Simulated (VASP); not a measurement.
Wanted: the native input for a VASP 6.6.1 run.

| Quantity | Value |
| --- | --- |
| Task | single point |
| Functional | PBE |
| Potentials or basis | VASP PAW PBE potentials, release 64 (Zr_sv, Ni) |
| Cutoff | 520 eV |
| k mesh | 8 × 8 × 6 |
| Occupations | fermi-dirac, width 0.05 eV |
| Spin | collinear spin, ferromagnetic start |
| Starting moments | [0.0, 1.0, 1.0, 1.0] μB |
| Further INCAR settings | ALGO = Normal; EDIFF = 1e-07; NBANDS = 33 |

The structure of ZrNi3 lies in POSCAR:

```
ZrNi3
1.0
    3.9197678600      0.0000000000      0.0000000000
   -1.9598839300      3.3946185500      0.0000000000
    0.0000000000      0.0000000000      4.5263969700
Zr Ni
1 3
Direct
    0.0000000000      0.0000000000      0.5000000000
    0.3333333300      0.6666666700      0.0000000000
    0.6666666700      0.3333333300      0.0000000000
    0.0000000000      0.0000000000      0.0000000000
```

The cell was built by a generator and needn't be a form met in nature.

The input as run:

INCAR

```
PREC = Accurate
ENCUT = 520
EDIFF = 1E-7
ISMEAR = -1
SIGMA = 0.05
LREAL = F
LASPH = T
NELM = 150
ALGO = Normal
ISIF = 2
LWAVE = F
LCHARG = T
ISPIN = 2
MAGMOM = 0 1 1 1
LORBIT = 11
LMAXMIX = 4
GGA = PE
LELF = T
LVHAR = T
NBANDS = 33
```

KPOINTS

```
Automatic mesh
0
Gamma
  8 8 6
```

Potentials or basis: VASP PAW PBE potentials, release 64 (Zr_sv, Ni).

The run is started by

```sh
$ cat potpaw_PBE.64/Zr_sv/POTCAR potpaw_PBE.64/Ni/POTCAR > POTCAR
$ mpirun -np 1 vasp_std > vasp.out
```

It gave:

| Property | Result |
| --- | --- |
| Pressure | 14.0 GPa |
| Band gap on the k mesh | none (metal or under the smearing width) |
| Net moment | 0.00 μB per cell |
| Valence electrons inside the program's atomic spheres | Zr 9.73; Ni 9.49, 9.89 |

Wall time 7.7 min on 1 thread of AMD EPYC 7571, with other jobs on the host, peak memory 0.24 GiB.
